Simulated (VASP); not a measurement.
A 63-atom supercell of GaAs (zinc blende) holds Si on the Ga site with a neighbouring As vacancy in charge state -1. It is relaxed twice, with the total moment held at 1 and at 3 μB. All values below come from PBE GGA, VASP's PBE PAW potentials (set 64) (plane waves; VASP). Settings: PREC = Normal, LREAL = Auto, ISYM = 0, NELECT = 253.0, EDIFF = 1E-5, 400 eV cut-off, 1×1×1 Γ-centred mesh, Gaussian smearing of 0.050 eV, potentials Ga As Si.

The cell is charged, with a uniform compensating background. The supercell is sampled at Γ alone, which is coarse: total energies, pressure and levels can be off, energies of defects by several tenths of an eV.

Problem. Which spin state lies lower, and by how much?

Solution. The state with 1 μB lies lower, by 0.46 eV.

The cell is a supercell with a defect, built from GaAs (zinc blende).
